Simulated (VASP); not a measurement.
VASP input:

### INCAR
```
SYSTEM = MgS
PREC = Accurate
ENCUT = 180
EDIFF = 1E-6
NELM = 100
ALGO = Normal
LREAL = .FALSE.
LASPH = .TRUE.
ISMEAR = 0
SIGMA = 0.05
GGA = PE
LWAVE = .FALSE.
LCHARG = .FALSE.
ISIF = 3
IBRION = 2
NSW = 40
EDIFFG = -0.01
```

File KPOINTS:
```
Automatic mesh
0
Gamma
7 7 7
0 0 0
```

### POSCAR
```
MgS
1
    0.0000000000     2.6000000000     2.6000000000
    2.6000000000     0.0000000000     2.6000000000
    2.6000000000     2.6000000000     0.0000000000
Mg S
1 1
Direct
  0.0000000000   0.0000000000   0.0000000000
  0.5000000000   0.5000000000   0.5000000000
```

POTCAR, in this order: Mg S (PBE.64 set). Program: vasp_std.

Question: What happens when VASP runs on this input?

Answer: There is a fault: ENCUT is too low for a cell relaxation, so Pulay stress biases the volume. The run ends without an error. Against the sound run, the energy per atom (σ→0) rises by 0.013 eV/atom; the band gap goes up by 0.15 eV; the volume drops by 6.5 %. Both runs keep the plane waves of the starting cell while the cell changes, so at this low cutoff the final energy and the near-zero pressure hold only for that basis, and a fresh run on the relaxed cell would shift them.

**standard output**
```
 POSCAR found type information on POSCAR MgS
 POSCAR found :  2 types and       2 ions
 Reading from existing POTCAR
 Reading from existing POTCAR
 LDA part: xc-table for (Slater+PW92), standard interpolation
 POSCAR, INCAR and KPOINTS ok, starting setup
 WAVECAR not read
 entering main loop
       N       E                     dE             d eps       ncg     rms          rms(c)
DAV:   1     0.612544789982E+01    0.61254E+01   -0.21808E+03   352   0.339E+02
DAV:   2    -0.858454934119E+01   -0.14710E+02   -0.14117E+02   424   0.730E+01
DAV:   3    -0.881914028849E+01   -0.23459E+00   -0.23459E+00   400   0.115E+01
DAV:   4    -0.881970457136E+01   -0.56428E-03   -0.56428E-03   496   0.561E-01
DAV:   5    -0.881970491709E+01   -0.34572E-06   -0.34572E-06   408   0.103E-02    0.981E+00
DAV:   6    -0.849262606425E+01    0.32708E+00   -0.77619E-01   336   0.426E+00    0.698E+00
DAV:   7    -0.844787444625E+01    0.44752E-01   -0.29482E-01   384   0.275E+00    0.279E+00
DAV:   8    -0.844533887814E+01    0.25356E-02   -0.19838E-02   376   0.812E-01    0.379E-01
DAV:   9    -0.844533719488E+01    0.16833E-05   -0.30796E-04   368   0.125E-01    0.172E-01
DAV:  10    -0.844539138108E+01   -0.54186E-04   -0.10544E-04   408   0.798E-02    0.633E-02
DAV:  11    -0.844538955333E+01    0.18277E-05   -0.63268E-06   456   0.154E-02    0.455E-03
DAV:  12    -0.844538959704E+01   -0.43709E-07   -0.17032E-07   176   0.331E-03
   1 F= -.84453896E+01 E0= -.84453896E+01  d E =-.844539E+01
 curvature:   0.00 expect dE= 0.000E+00 dE for cont linesearch  0.000E+00
 trial: gam= 0.00000 g(F)=  0.492E-63 g(S)=  0.957E-01 ort = 0.000E+00 (trialstep = 0.100E+01)
 search vector abs. value=  0.957E-01
 bond charge predicted
       N       E                     dE             d eps       ncg     rms          rms(c)
DAV:   1    -0.864416138519E+01   -0.19877E+00   -0.38417E+00   384   0.124E+01    0.377E+00
DAV:   2    -0.848559991037E+01    0.15856E+00   -0.41003E-01   336   0.334E+00    0.128E+00
DAV:   3    -0.846598406978E+01    0.19616E-01   -0.97965E-02   360   0.173E+00    0.134E+00
DAV:   4    -0.846585925281E+01    0.12482E-03   -0.66035E-04   360   0.197E-01    0.106E+00
DAV:   5    -0.846540047614E+01    0.45878E-03   -0.55155E-04   328   0.146E-01    0.118E-01
DAV:   6    -0.846539364203E+01    0.68341E-05   -0.46175E-06   440   0.180E-02    0.505E-02
DAV:   7    -0.846539256235E+01    0.10797E-05   -0.83453E-07   184   0.543E-03    0.952E-03
DAV:   8    -0.846539241318E+01    0.14917E-06   -0.39929E-08   184   0.174E-03
   2 F= -.84653924E+01 E0= -.84653924E+01  d E =-.200028E-01
 trial-energy change:   -0.020003  1 .order   -0.018069   -0.095734    0.059595
 step:   0.6337(harm=  0.6163)  dis= 0.00000  next Energy=    -8.476213 (dE=-0.308E-01)
 bond charge predicted
       N       E                     dE             d eps       ncg     rms          rms(c)
DAV:   1    -0.850054757619E+01   -0.35155E-01   -0.50788E-01   360   0.437E+00    0.118E+00
DAV:   2    -0.847911865334E+01    0.21429E-01   -0.57661E-02   320   0.126E+00    0.468E-01
DAV:   3    -0.847653862771E+01    0.25800E-02   -0.13762E-02   368   0.638E-01    0.416E-01
DAV:   4    -0.847651691209E+01    0.21716E-04   -0.94931E-05   336   0.729E-02    0.324E-01
DAV:   5    -0.847645225603E+01    0.64656E-04   -0.46943E-05   328   0.458E-02    0.364E-02
DAV:   6    -0.847645261205E+01   -0.35602E-06   -0.37076E-07   232   0.480E-03
   3 F= -.84764526E+01 E0= -.84764526E+01  d E =-.310630E-01
 curvature:  -0.31 expect dE=-0.707E-07 dE for cont linesearch -0.707E-07
 trial: gam=-0.00155 g(F)=  0.253E-60 g(S)=  0.230E-06 ort = 0.148E-03 (trialstep = 0.927E+00)
 search vector abs. value=  0.101E-09
 reached required accuracy - stopping structural energy minimisation
```

**OUTCAR**
```
------------------------ aborting loop because EDIFF is reached ----------------------------------------
  FORCE on cell =-STRESS in cart. coord.  units (eV):
  Direction    XX          YY          ZZ          XY          YZ          ZX
  --------------------------------------------------------------------------------------
  Total       -0.0017819     -0.0017819     -0.0017819     -0.0000000      0.0000000     -0.0000000
  in kB       -0.0856549     -0.0856549     -0.0856549     -0.0000000      0.0000000     -0.0000000
  external PRESSURE =      -0.0856549 kB  Pullay stress =       0.0000000 kB
  volume of cell :       33.33
      direct lattice vectors                 reciprocal lattice vectors
     0.000000000  2.554290484  2.554290484    -0.195749075  0.195749075  0.195749075
     2.554290484  0.000000000  2.554290484     0.195749075 -0.195749075  0.195749075
     2.554290484  2.554290484 -0.000000000     0.195749075  0.195749075 -0.195749075
 POSITION                                       TOTAL-FORCE (eV/Angst)
 -----------------------------------------------------------------------------------
      0.00000      0.00000      0.00000         0.000000      0.000000     -0.000000
      2.55429      2.55429      2.55429        -0.000000     -0.000000      0.000000
 -----------------------------------------------------------------------------------
    total drift:                                0.000000      0.000000      0.000000
  FREE ENERGIE OF THE ION-ELECTRON SYSTEM (eV)
  ---------------------------------------------------
  free  energy   TOTEN  =        -8.4764526121 eV

  energy  without entropy=       -8.4764526121  energy(sigma->0) =       -8.47645261

 reached required accuracy - stopping structural energy minimisation
```
(Selected blocks of OUTCAR.)

To mend it, set ENCUT = 400.

The mended run (PBE GGA, plane waves, VASP's PBE PAW potentials (set 64)) converges, and its OSZICAR ends with
```
   3 F= -.85020744E+01 E0= -.85020744E+01  d E =-.152212E-02
```

The compound is MgS in the rock salt structure.
